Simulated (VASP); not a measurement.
Write the native input for VASP 6.6.1 that does the following.

```yaml
Task: single point
Functional: PBE
Potentials_or_basis: VASP PAW PBE potentials, release 64 (Ba_sv, Cd, Sb, F, Se)
Cutoff: 520 eV
k_mesh: 3 × 3 × 2
Occupations: gaussian, width 0.1 eV
Spin: no spin polarisation
Dipole_correction: no
Further_INCAR_settings: ALGO = Normal; EDIFF = 1e-06; NBANDS = 47
```

The structure of Ba2Cd2Sb2SeF2 (a cell with a defect) lies in POSCAR:

```
Ba2Cd2Sb2SeF2
1.0
    4.6384960000      0.0533360000     -0.0510700000
    0.0533360000      4.6239670000     -0.0623700000
   -0.1086260000     -0.1326610000     10.3609690000
Ba Cd Sb F Se
2 2 2 2 1
Direct
    0.2482481711      0.2701098453      0.3562657880
    0.7237893280      0.7248492914      0.6393079423
    0.2520816797      0.7037822193      1.0017472023
    0.7160815665      0.2480686732      0.9803957843
    0.2676162820      0.3232589293      0.8062746663
    0.7254959324      0.7897391699      0.1893240014
    0.1927509998      0.7369574204      0.5164242676
    0.7843486757      0.1783954378      0.4826937722
    0.2051850649      0.1728276030      0.0783793542
```

The cell was built by a generator and needn't be a form met in nature.

These files were run (other wordings do the same):

INCAR

```
SYSTEM = Ba2Cd2Sb2SeF2
PREC = Accurate
ENCUT = 520
EDIFF = 1E-6
ISMEAR = 0
SIGMA = 0.1
LREAL = .False.
LASPH = .True.
NELM = 80
ALGO = Normal
ISIF = 2
LWAVE = .False.
LCHARG = .False.
GGA = PE
NBANDS = 47
```

KPOINTS

```
Automatic mesh
0
Gamma
  3 3 2
  0 0 0
```

Potentials or basis: VASP PAW PBE potentials, release 64 (Ba_sv, Cd, Sb, F, Se).

Launch:

```sh
$ cat potpaw_PBE.64/Ba_sv/POTCAR potpaw_PBE.64/Cd/POTCAR potpaw_PBE.64/Sb/POTCAR potpaw_PBE.64/F/POTCAR potpaw_PBE.64/Se/POTCAR > POTCAR
$ mpirun -np 1 vasp_std > vasp.out
```

Results of the run:

```json
{
 "Pressure": "11.9 GPa",
 "Largest force": "2.696 eV/Å",
 "Band gap on the k mesh": "none (metal or under the smearing width)"
}
```

Caveat: the k mesh is coarse (spacing up to 0.45 Å⁻¹), so the values aren't converged.

It took 100 s on 1 thread of Intel(R) Xeon(R) Platinum 8488C (Sapphire Rapids) (shared host), peak memory 0.37 GiB.
